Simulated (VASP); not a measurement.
VASP runs on ScGe$_{2}$ (space group Cmcm) share one base input (LDA (Ceperley-Alder, Perdew-Zunger), plane waves, VASP's LDA PAW potentials (set 64)) and change the settings named in each case.

File POSCAR:
```
ScGe2
1.0
  1.9289350000  -7.5461400000   0.0000000000
  1.9289350000   7.5461400000   0.0000000000
  0.0000000000   0.0000000000   3.7918200000
Sc Ge
2 4
Cart
  1.9289350000  -5.9893713180   2.8438650000
  1.9289350000   5.9893713180   0.9479550000
  1.9289350000  -0.8367160032   2.8438650000
  1.9289350000   0.8367160032   0.9479550000
  1.9289350000   3.7410743664   2.8438650000
  1.9289350000  -3.7410743664   0.9479550000
```

INCAR:
```
# general
SYSTEM =ScGe2
PREC   =Accurate
ENCUT  =300   # plane-wave cut-off (eV)
LREAL  =F   # projection in real space or not
LASPH  =T

# electronic loop
EDIFF  =1E-6   # SCF stop (eV)
NELM   =100   # most electronic steps
ALGO   =Normal   # blocked Davidson
LMAXMIX=4

# smearing
ISMEAR =0   # Gaussian
SIGMA  =0.136   # width (eV)

# ions
ISIF   =2

# output
LWAVE  =F
LCHARG =F
```

**KPOINTS**
```
Regular mesh
0
G
  4 4 4
0 0 0
```

POTCAR, in this order: Sc_sv Ge_d (LDA.64 set). Program: vasp_std.

```json
[
 {"change": "base run", "E(σ→0) (eV/atom)": "-6.3554", "pressure (GPa)": "-6.00", "largest force (eV/Å)": "0.177", "−TS (eV)": "-0.0300"},
 {"change": "GGA = PS, POTCAR Sc_sv Ge_d (PBE.64 set)", "E(σ→0) (eV/atom)": "-6.1302", "pressure (GPa)": "-3.30", "largest force (eV/Å)": "0.260", "−TS (eV)": "-0.0297"},
 {"change": "GGA_COMPAT = .FALSE., LNONCOLLINEAR = .TRUE., LSORBIT = .TRUE., MAGMOM = 0.0 0.0 0.0 0.0 0.0 0.0 0.0 0.0 0.0 0.0 0.0 0.0 0.0 0.0 0.0 0.0 0.0 0.0, program vasp_ncl", "E(σ→0) (eV/atom)": "-6.3631", "pressure (GPa)": "-6.01", "largest force (eV/Å)": "0.176", "−TS (eV)": "-0.0300"},
 {"change": "KPOINTS 7×7×7 Γ-centred mesh", "E(σ→0) (eV/atom)": "-6.3617", "pressure (GPa)": "___", "largest force (eV/Å)": "___", "−TS (eV)": "___"}
]
```

Q: Some entries are withheld; supply them.

A: 
- KPOINTS 7×7×7 Γ-centred mesh, pressure (GPa): -6.18
- KPOINTS 7×7×7 Γ-centred mesh, largest force (eV/Å): 0.165
- KPOINTS 7×7×7 Γ-centred mesh, −TS (eV): -0.0199

Energies of different potentials or functionals have different zeros.  At 300 eV the pressure can carry a Pulay error.

Left out are runs that ran out of time, are held back, or changed the cell or the kind of run, fixed moments of cells without a moment, rows past the twelfth, gaps on odd meshes, pressures of charged cells and columns that move by less than the noise.

The structure comes from a computed database's ScGe2 entry; how it stands against other phases isn't given here. The cell was not relaxed at this level, forces remain on its atoms.
